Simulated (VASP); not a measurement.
# SbWN (R3m) in VASP: electric field gradients with PBE+D3(BJ)

Aim: the electric field gradients of SbWN with PBE+D3(BJ).

Program: VASP 6.6.1. These are calculated values, not measurements. Logs are shortened: lines on timing, memory, paths and dates and some standing lists are left out, and cuts for length are marked.

## Step 1: The structure

It takes space group R3m (No. 160, trigonal). Conventional cell: a = 3.391 Å, b = 3.391 Å, c = 14.939 Å, α = 90.00°, β = 90.00°, γ = 120.00°. Sb (site symmetry 3m) has 4 W at 2.80 to 2.93 Å and 3 N at 3.11 Å as nearest neighbours. W (site symmetry 3m) is surrounded by 3 N at 1.97 Å. N (site symmetry 3m) has 3 W at 1.97 Å as nearest neighbours.

The cell comes from a database or a generator and needn't be the stable form of this composition.

## Step 2: Electric field gradients, PBE+D3(BJ)

Contents of INCAR:

```
SYSTEM = SbWN
ALGO = Fast ; EDIFF = 1E-8
ENCUT = 520 ; GGA = PE
ISIF = 2 ; ISMEAR = -1
IVDW = 12 ; LASPH = .True.
LCHARG = .False. ; LEFG = .True.
LREAL = .False. ; LWAVE = .False.
NBANDS = 19 ; NELM = 100
PREC = Accurate ; SIGMA = 0.15
```

Contents of KPOINTS:

```
k-points
0
Gamma
  15 15 15
  0 0 0
```

Contents of POSCAR:

```
SbWN
1.0
    1.6953169651      0.9787917062      4.9797551593
   -1.6953169651      0.9787917062      4.9797551593
    0.0000000000     -1.9575834123      4.9797551593
Sb W N
1 1 1
Direct
    0.2309951099      0.2309951099      0.2309951099
    0.0432601017      0.0432601017      0.0432601017
    0.7257447884      0.7257447884      0.7257447884
```

Potentials or basis: VASP PAW PBE potentials, release 64 (Sb, W_sv, N).

Launch:

```console
$ cat potpaw_PBE.64/Sb/POTCAR potpaw_PBE.64/W_sv/POTCAR potpaw_PBE.64/N/POTCAR > POTCAR
$ mpirun -np 1 vasp_std > vasp.out
```

OUTCAR:

```text
SYSTEM = SbWN
   EDIFF = 1E-8
   ENCUT = 520
   GGA = PE
   ISIF = 2
   ISMEAR = -1
   IVDW = 12
   LASPH = .True.
   LREAL = .False.
   NELM = 100
   PREC = Accurate
 IVDW          = 12

 ion  position               nearest neighbor table
   1  0.231  0.231  0.231-   2 2.80   2 2.93   2 2.93   2 2.93
   2  0.043  0.043  0.043-   3 1.97   3 1.97   3 1.97   1 2.80   1 2.93   1 2.93   1 2.93
   3  0.726  0.726  0.726-   2 1.97   2 1.97   2 1.97

  LATTYP: Found a trigonal (rhomboedric) cell.
 ALAT       =     5.3507096971
 COS(alpha) =     0.7992252777

  Lattice vectors:

 A1 = (   1.6953169651,   0.9787917062,   4.9797551593)
 A2 = (  -1.6953169651,   0.9787917062,   4.9797551593)
 A3 = (   0.0000000000,  -1.9575834123,   4.9797551593)

Analysis of symmetry for initial positions (statically):
=====================================================================
 Subroutine PRICEL returns:
 Original cell was already a primitive cell.

 Routine SETGRP: Setting up the symmetry group for a
 trigonal (rhombohedral) supercell.

 Subroutine GETGRP returns: Found  6 space group operations
 (whereof  6 operations were pure point group operations)
 out of a pool of 12 trial point group operations.

The static configuration has the point symmetry C_3v.

Analysis of symmetry for dynamics (positions and initial velocities):
=====================================================================
 Subroutine PRICEL returns:
 Original cell was already a primitive cell.

 Routine SETGRP: Setting up the symmetry group for a
 trigonal (rhombohedral) supercell.

 Subroutine GETGRP returns: Found  6 space group operations
 (whereof  6 operations were pure point group operations)
 out of a pool of 12 trial point group operations.

The dynamic configuration has the point symmetry C_3v.

 Subroutine INISYM returns: Found  6 space group operations
 (whereof  6 operations are pure point group operations),
 and found     1 'primitive' translations

----------------------------------------------------------------------------------------

[... 134 lines left out ...]
 Free energy of the ion-electron system (eV)
  ---------------------------------------------------
  ext. energy  EPLUGINS =         0.00000000
  ---------------------------------------------------
  free energy    TOTEN  =       -25.12248670 eV

  energy without entropy =      -25.01126065  energy(sigma->0) =      -25.06687367

 E-fermi :   9.2896     XC(G=0): -11.5453

 val. band max:        9.2857252451   @ k =  -0.1333  -0.4667   0.0667
 cond. band min:       9.2921747464   @ k =   0.4667   0.3333   0.0667
 fundamental gap:      0.0064495013
 Fermi energy:         9.2896303483

 k-point     1 :       0.0000    0.0000    0.0000
  band No.  band energies     occupation
      1     -65.3510      2.00000
      2     -29.6302      2.00000
      3     -29.6302      2.00000
      4     -29.5014      2.00000
      5      -7.3040      2.00000
      6      -1.9615      2.00000
[... 505 lines left out ...]
      6      -1.6490      2.00000
[... 11 lines left out ...]
     18      15.3057      0.00000
     19      17.9452      0.00000

 [... further k-points ...]

------------------------ aborting loop because EDIFF is reached ----------------------------------------

 Edisp (eV)   -1.32597

 E8    (eV) :    -0.6062

  FORCE on cell =-STRESS in cart. coord.  units (eV):
  Direction    XX          YY          ZZ          XY          YZ          ZX
  --------------------------------------------------------------------------------------
  -------------------------------------------------------------------------------------
  Total       0.27580     0.27580    -0.03107     0.00000    -0.00000     0.00000
  in kB       8.91260     8.91260    -1.00391     0.00000    -0.00000     0.00000
  external pressure =        5.61 kB  Pullay stress =        0.00 kB

 VOLUME and BASIS-vectors are now :
 -----------------------------------------------------------------------------
  energy-cutoff  :      520.00
  volume of cell :       49.58
      direct lattice vectors                 reciprocal lattice vectors
     1.695316965  0.978791706  4.979755159     0.294930099  0.170277972  0.066937695
    -1.695316965  0.978791706  4.979755159    -0.294930099  0.170277972  0.066937695
     0.000000000 -1.957583412  4.979755159     0.000000000 -0.340555944  0.066937695

 POSITION                                       TOTAL-FORCE (eV/Angst)
 -----------------------------------------------------------------------------------
      0.00000      0.00000      3.45090         0.000000     -0.000000     -0.008900
      0.00000      0.00000      0.64627         0.000000     -0.000000     -0.023009
      0.00000      0.00000     10.84209         0.000000      0.000000      0.031909
 -----------------------------------------------------------------------------------
    total drift:                                0.000000      0.000000     -0.000012

  FREE ENERGIE OF THE ION-ELECTRON SYSTEM (eV)
  ---------------------------------------------------
  free  energy   TOTEN  =       -26.4484549448 eV

  energy  without entropy=      -26.3372288999  energy(sigma->0) =      -26.39284192

 Electric field gradients (V/A^2)
---------------------------------------------------------------------
 ion       V_xx      V_yy      V_zz      V_xy      V_xz      V_yz
---------------------------------------------------------------------
   1      88.398    88.398  -176.795     0.000     0.000    -0.000
   2    -120.231  -120.231   240.463     0.000     0.000    -0.000
   3     -11.722   -11.722    23.444    -0.000    -0.000    -0.000
---------------------------------------------------------------------

 Electric field gradients after diagonalization (V/A^2)
 (convention: |V_zz| > |V_xx| > |V_yy|)
----------------------------------------------------------------------
 ion       V_xx      V_yy      V_zz     asymmetry (V_yy - V_xx)/ V_zz
----------------------------------------------------------------------
   1      88.398    88.398  -176.795       0.000
   2    -120.231  -120.231   240.463       0.000
   3     -11.722   -11.722    23.444       0.000
----------------------------------------------------------------------

           NMR quadrupolar parameters

 Cq : quadrupolar parameter    Cq=e*Q*V_zz/h
 eta: asymmetry parameters     (V_yy - V_xx)/ V_zz
 Q  : nuclear electric quadrupole moment in mb (millibarn)
----------------------------------------------------------------------
 ion       Cq(MHz)       eta       Q (mb)
----------------------------------------------------------------------
   1      -0.427       0.000       1.000
   2       0.581       0.000       1.000
   3       0.057       0.000       1.000
----------------------------------------------------------------------
```

OSZICAR:

```text
N       E                     dE             d eps       ncg     rms          rms(c)
DAV:   1     0.189597639802E+03    0.18960E+03   -0.12346E+04 13088   0.125E+03
DAV:   2    -0.185178073052E+02   -0.20812E+03   -0.20390E+03 16115   0.348E+02
DAV:   3    -0.285362432520E+02   -0.10018E+02   -0.98755E+01 15236   0.751E+01
DAV:   4    -0.286854537537E+02   -0.14921E+00   -0.14896E+00 15054   0.103E+01
DAV:   5    -0.286878784672E+02   -0.24247E-02   -0.24246E-02 15168   0.135E+00    0.300E+01
RMM:   6    -0.258093812339E+02    0.28785E+01   -0.11110E+01 16245   0.194E+01    0.985E+00
RMM:   7    -0.251969155664E+02    0.61247E+00   -0.13148E+00 14366   0.907E+00    0.822E+00
RMM:   8    -0.251255356812E+02    0.71380E-01   -0.12980E-01 17040   0.274E+00    0.113E+00
RMM:   9    -0.251221432972E+02    0.33924E-02   -0.30611E-02 18227   0.115E+00    0.196E-01
RMM:  10    -0.251224076078E+02   -0.26431E-03   -0.43569E-03 18220   0.491E-01    0.885E-02
RMM:  11    -0.251224708264E+02   -0.63219E-04   -0.72777E-04 18263   0.226E-01    0.292E-02
RMM:  12    -0.251224859583E+02   -0.15132E-04   -0.13843E-04 18552   0.871E-02    0.156E-02
RMM:  13    -0.251224866631E+02   -0.70480E-06   -0.20601E-05 17683   0.354E-02    0.727E-03
RMM:  14    -0.251224864717E+02    0.19139E-06   -0.49124E-06 18273   0.183E-02    0.165E-03
RMM:  15    -0.251224867007E+02   -0.22897E-06   -0.10660E-06 17253   0.888E-03    0.147E-03
RMM:  16    -0.251224866838E+02    0.16845E-07   -0.30119E-07 18418   0.474E-03    0.236E-04
RMM:  17    -0.251224866966E+02   -0.12804E-07   -0.54686E-08 12696   0.184E-03    0.381E-04
RMM:  18    -0.251224866971E+02   -0.51477E-09   -0.12273E-08  9671   0.881E-04
   1 F= -.26448455E+02 E0= -.26392842E+02  d E =-.111226E+00
```

stdout:

```text
POSCAR found type information on POSCAR SbW N
 POSCAR found :  3 types and       3 ions
 scaLAPACK will be used
 LDA part: xc-table for (Slater+PW92), standard interpolation
 POSCAR, INCAR and KPOINTS ok, starting setup
 FFT: planning ... GRIDC
 FFT: planning ... GRID_SOFT
 FFT: planning ... GRID
 WAVECAR not read
 entering main loop
WARNING in EDDRMM: call to ZHEGV failed, returncode =   8  4     17
WARNING in EDDRMM: call to ZHEGV failed, returncode =   8  4     17
ion   1

ion   2

ion   3
```

Wall time 10 min (1 thread of Intel Xeon Platinum 8488C (Sapphire Rapids), shared host); peak memory 0.53 GiB.

Results:

| Item | Value |
| --- | --- |
| Free energy | -26.4485 eV |
| Pressure | 0.6 GPa |
| Largest force | 0.032 eV/Å |
| Band gap on the k mesh | none (metal or under the smearing width) |
| Dispersion energy per atom | -0.442 eV |

Forces in eV/Å, atoms in the order of the input:
```
Sb   0.000  0.000 -0.009
W    0.000  0.000 -0.023
N    0.000  0.000  0.032
```

Levels at points of the mesh, in eV from the Fermi level:
| k point | band 8 | band 9 | band 10 | band 11 | band 12 | band 13 | band 14 | band 15 | band 16 | band 17 |
| --- | --- | --- | --- | --- | --- | --- | --- | --- | --- | --- |
| (0.00, 0.00, 0.00) | -6.90 | -5.92 | -0.25 | -0.25 | 0.48 | 1.37 | 2.76 | 4.67 | 4.67 | 7.06 |

Electric field gradients, principal values (V/Å²):
```csv
atom,Vxx,Vyy,Vzz
1 Sb,88.398,88.398,-176.795
2 W,-120.231,-120.231,240.463
3 N,-11.722,-11.722,23.444
```

Caveat: pairwise dispersion overbinds metals, which lowers pressure and volume.
